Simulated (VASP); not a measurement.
A 71-atom supercell of AlN (wurtzite) holds Ti on the Al site with a neighbouring N vacancy in charge state +0. It is relaxed twice with PBE, once without spin polarisation (closed shell, 0 μB) and once with the total moment held at 2 μB. The HSE06 energies are taken at these fixed geometries. These are HSE06 screened hybrid, VASP's PBE PAW potentials (set 64) (plane waves; VASP 6.6.1) values and carry that method's errors. Run with PREC = Normal, LREAL = Auto, ISYM = 0, EDIFF = 1E-5, 400 eV cut-off, 1×1×1 Γ-centred mesh, Gaussian smearing of 0.050 eV, potentials Al N Ti.

The supercell is sampled at Γ alone, which is coarse: total energies, pressure and levels can be off, energies of defects by several tenths of an eV.

Which spin state lies lower, and by how much?

The state with 2 μB lies lower than the closed-shell one, by 0.51 eV. An open-shell state with zero total moment was not tried and could lie below the closed-shell one.

The cell is a supercell with a defect, built from AlN (wurtzite). The cell's shape comes from a PBE relaxation.
